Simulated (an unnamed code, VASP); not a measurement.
## InTe in two plane-wave programs

One calculation is typed for both programs; each brings its own data sets. How far apart do they land? The cell is taken from a series of runs on this material, whose earlier steps may have relaxed, scaled, displaced or heated it; both programs get it as it stands.

Program: the unnamed code. Level of theory: plane waves, with VASP 6.6.1 beside it; PBE. Results are calculated unless marked as measured.

### 1. The structure

The cell holds 4 atoms: 2 In and 2 Te. Its edges and angles: a = 4.252 Å, b = 4.252 Å, c = 34.500 Å, α = 90.0°, β = 90.0°, γ = 120.0°. Vacuum lies along c.

### 2. The unnamed code: zone-centre phonons, PBE

The unnamed code runs on its PAW soft_1 files.

Second derivatives magnify differences that forces hide, and they need a tight electronic threshold.

input.yaml reads:

```yaml
crystal:
  lattice:
    - [4.2517421618, 0.0, 0.0]
    - [-2.1258710809, 3.6821167225, 0.0]
    - [0.0, 0.0, 34.500008]
  atoms:
    - { symbol: In, position: [0.3333333333, 0.6666666667, 0.3596052784] }
    - { symbol: In, position: [0.3333333333, 0.6666666667, 0.2780757331] }
    - { symbol: Te, position: [0.6666666667, 0.3333333333, 0.4017233045] }
    - { symbol: Te, position: [0.6666666667, 0.3333333333, 0.235957707] }
  periodic: [true, true, false]
kpoints:
  mp_grid: { grid: [9, 9, 1] }
hamiltonian:
  xc: pbe
  pseudopotentials: { kind: paw, paw: { folder: soft_1 } }
scf:
  occupations: { method: fixed }
output:
  eigenvalues: true
phonons:
  method: dfpt
```

Started as:

```sh
dft run input.yaml --threads 4 --pin off --max-ram 16384MiB --backend cpu --events-out ev --progress --plain --runs-dir out
```

Numbers of over 12 decimals in the logs are rounded to 6 here.

The log of the run:

```text
Warning: crystal.symmetry: narrowed to the stabiliser of the run's FFT grids — unitary ops 12 → 6. A phonons.method: dfpt run fills in the rows of the dynamical matrix that it does not solve by its symmetry operations, which is exact only for operations that map its FFT grids onto themselves: filled in by any other, the frequencies could depend on the order in which like atoms are typed, or, by more than the grids' own error, on where the crystal sits among the grids' points. Excluded: 6 operations. The run can therefore solve more perturbations, solve them on more k-points, or both, and cost more. [rest of the remark cut]
Engine: dft, x86_64-unknown-linux-gnu
Pseudopotentials: kind: paw
Pseudopotential: In, paw, valence charge 13, recommended cutoff 420 eV (normal), soft_1/In.paw
Pseudopotential: Te, paw, valence charge 16, recommended cutoff 420 eV (normal), soft_1/Te.paw
Functional definition: PBE
  parameter kappa = 0.804
  parameter beta = 0.066725
  exchange = pbe_x(kappa = kappa, mu = beta*pi^2/3)
  correlation = pbe_c(beta = beta)
Crystal: 4 atoms, lattice volume = 540.112 Å³
Basis set: ecut = 420 eV, 10501 PW (Γ), exchange–correlation on 60×60×480 points (8 copies of the dense FFT grid, shifted against one another)
Bands: 35, of which v1, the nominal top of the filled ones, is band 29 counted from 1 (28 counted from 0)
Symmetry: 12 space group operations
k-points: 25 of 81 (irreducible under 2 space group operations, time reversal used)
Non-local potential: In, projectors of the file, l = 0: 2, l = 1: 2, l = 2: 2, l = 3: 1
Non-local potential: Te, projectors of the file, l = 0: 2, l = 1: 2, l = 2: 2, l = 3: 1
PAW form: soft (Blöchl's): semilocal exchange-correlation on the pseudo side does not see the compensation charge
PAW one-centre angular grid: In, 590 points (default); XC on 64 Gauss nodes
PAW one-centre angular grid: Te, 590 points (default); XC on 64 Gauss nodes
Initial density: superposition of atomic densities (neutral atoms: chi_scale 0, normalization atom)
Initial wavefunctions: pseudopotential atomic-orbital guess
Functional: x = pbe(κ = 0.804, μ = 0.219515), c = pbe(β = 0.066725)
iter 1 solved again at ethr=1.57e-3 eV; its pass at ethr=3.10e-3 eV (dr2=9.11e-1 eV) is discarded
SCF iter   1: F=—  HF=-25157.419082 eV  |F-HF|=—  |Δ(HF+E_count)|=         —  Δρ=1.06e-2  dr2=9.10e-1  ethr=1.57e-3  ⟨swp⟩=1.4  Hψ=4769  notcnv=0  defer=96
preconditioner: auto → Resta (q_TF=auto, 1.881 Å⁻¹)  ε∞=1.6  [insulator: Δε(μ)=1.878 eV  Ē_g=12.939 eV  n_scr=74 (ndim 8)  ℏωp=9.8 eV  f_vac=0.714  ε∞_Penn≈1.6  vacuum switching on, ρ_ref=1.2e-2 e/Å³]
SCF iter   2: F=—  HF=-25157.275364 eV  |F-HF|=—  |Δ(HF+E_count)|=   1.44e-1  Δρ=5.88e-3  dr2=3.18e-1  ethr=1.57e-3  ⟨swp⟩=4.4  Hψ=1613  notcnv=0  defer=100
SCF iter   3: F=—  HF=-25157.284128 eV  |F-HF|=—  |Δ(HF+E_count)|=   8.76e-3  Δρ=3.28e-3  dr2=2.69e-1  ethr=5.48e-4  ⟨swp⟩=4.0  Hψ=1802  notcnv=0  defer=100
SCF iter   4: F=—  HF=-25157.244802 eV  |F-HF|=—  |Δ(HF+E_count)|=   3.93e-2  Δρ=9.86e-4  dr2=4.12e-3  ethr=4.64e-4  ⟨swp⟩=3.0  Hψ=1093  notcnv=0  defer=100
SCF iter   5: F=—  HF=-25157.247225 eV  |F-HF|=—  |Δ(HF+E_count)|=   2.42e-3  Δρ=3.67e-4  dr2=9.14e-4  ethr=7.10e-6  ⟨swp⟩=3.4  Hψ=2107  notcnv=0  defer=100
SCF iter   6: F=—  HF=-25157.247131 eV  |F-HF|=—  |Δ(HF+E_count)|=   9.39e-5  Δρ=1.68e-4  dr2=1.07e-4  ethr=1.58e-6  ⟨swp⟩=2.2  Hψ=1408  notcnv=0  defer=100
SCF iter   7: F=—  HF=-25157.247185 eV  |F-HF|=—  |Δ(HF+E_count)|=   5.45e-5  Δρ=4.32e-5  dr2=1.86e-5  ethr=1.84e-7  ⟨swp⟩=3.6  Hψ=2001  notcnv=0  defer=100
SCF iter   8: F=—  HF=-25157.247188 eV  |F-HF|=—  |Δ(HF+E_count)|=   3.23e-6  Δρ=1.72e-5  dr2=2.89e-6  ethr=3.20e-8  ⟨swp⟩=3.0  Hψ=1765  notcnv=0  defer=100
SCF iter   9: F=—  HF=-25157.247054 eV  |F-HF|=—  |Δ(HF+E_count)|=   1.35e-4  Δρ=3.16e-6  dr2=4.96e-8  ethr=4.98e-9  ⟨swp⟩=2.8  Hψ=1558  notcnv=0  defer=100
SCF iter  10: F=—  HF=-25157.247054 eV  |F-HF|=—  |Δ(HF+E_count)|=   1.89e-9  Δρ=9.11e-7  dr2=5.72e-9  ethr=8.55e-11  ⟨swp⟩=3.0  Hψ=1926  notcnv=0  defer=100
SCF iter  11: F=—  HF=-25157.247054 eV  |F-HF|=—  |Δ(HF+E_count)|=  8.44e-10  Δρ=1.52e-7  dr2=1.73e-10  ethr=9.85e-12  ⟨swp⟩=3.0  Hψ=1743  notcnv=0  defer=100
SCF iter  12: F=-25157.247054 eV  HF=-25157.247054 eV  |F-HF|=5.46e-11  |Δ(HF+E_count)|=  4.73e-11  Δρ=4.28e-8  dr2=1.13e-11  ethr=1.00e-12  ⟨swp⟩=27.8  Hψ=8718  notcnv=0
SCF 1 converged in 12 iterations: F = -25157.247054 eV  dr2 = 1.13e-11
  greatest PAW one-centre occupation: 0.998 electrons in one spin orbital (limit 2), on the Te atom at site 3 (counted from 0), in its partial waves of l = 2
DFPT response loops at Γ: preconditioner auto → none (the input reference at scf.mixing.eps_inf says where Resta's filter doesn't serve); β = 0.50; Broyden in place of MSR1
SCF converged after 12 iterations
Free energy (F): -25157.247054 eV
Harris-Foulkes:  -25157.247054 eV  (|F-HF|=5.46e-11)
Internal energy: -25157.247054 eV  (E = F + TS)
E sigma→0 (E₀):  -25157.247054 eV
Fermi energy:    -5.440687 eV
--- Per-component energies (eV) ---
  E_band       = -1383.071209
  E_kinetic    = 779.996119
  E_local      = -120722.531685  (includes V_loc(G=0)·N_el)
  E_nonlocal   = 786.395625
  E_hartree    = 59751.161028
  E_xc         = -529.389206
  E_vxc        = -380.599699  (∫ρ·V_xc dr)
  E_paw        = -17762.270058  (= ΣΔE_a)
  E_vpaw       = -1348.654238  (= ΣTr[D̂ρ^β])
  E_aug_tail   = 0.000479  (compensation charges beyond the density's cutoff)
  E_ewald      = 52539.390645
  E_smearing   = -0.000000  (= −TS)
  E_closure    = -0.000000  (closes the sum)
  Σ components = -25157.247054   (vs F -25157.247054, Δ=0.00e0)
--- Band table (eV; the first three rows and the last of 25) ---
  k-point 0: bands = [... 25 lower, -5.5405, -5.5405, -5.4407, -5.4407, -3.6540, -2.7295, -1.3220 (-1.3220°), -1.3220 (-1.3220°), ... 2 higher]
  k-point 1: bands = [... 25 lower, -6.1636, -5.7167, -5.5963, -5.5519, -3.1319, -2.2627, -1.6213 (-1.6213°), -1.1661 (-1.1661°), ... 2 higher]
  k-point 2: bands = [... 25 lower, -6.9785, -6.0967, -5.9391, -5.6109, -2.9317, -2.8420, -1.0674 (-1.0674°), -1.0623 (-1.0622°), ... 2 higher]
  k-point 24: bands = [... 25 lower, -7.5188, -7.2194, -6.8600, -6.0206, -2.9428, -2.6497, -1.8820, -0.6087, ... 2 higher]
  ° read free of the cell's end (the report's vacuum.weakly_bound_levels)
--- Phonons (Γ-DFPT): 8 representative perturbations + reference, on 25 of 81 k-points (Σ response iterations 32) ---
  ASR residual: 3.907e-5 → 0.000e0 eV/Å²; symmetrization residual: 7.920e-5 eV/Å²
  The last average, over the group as it would stand without the narrowing to the FFT grids, took up to 1.210e-5 eV/Å² of the zone centre's force constants
  ASR residual per site (eV/Å²): 3.91e-5 3.67e-5 3.42e-5 1.17e-5
  Γ frequencies (cm⁻¹): 0.00 0.00 0.00 31.20 31.20 82.32 135.58 135.58 139.67 139.67 162.58 202.35
  non-analytic LO–TO correction: not included (Born effective charges unavailable; polar crystals: no LO–TO splitting at Γ)
```

Wall time 88 s (4 threads of Intel Xeon Platinum 8488C (Sapphire Rapids), shared host); peak memory 2.1 GiB.

[end of part 1 of 2]

[Lines on the potential files, build, host, timing and source positions are cut from VASP's logs without a mark.]

[Logs are printed without paths, hosts, clocks, repeated set-up lines and the standing remarks that a program may print on its own settings, such as how far it seeks lower states.]

[Hosts, paths, dates, database ids (printed as entryN), source tags and the programs' standing remarks are cut or masked in the printed files.]

[VASP runs that did not converge can be left out without a line of their own.]
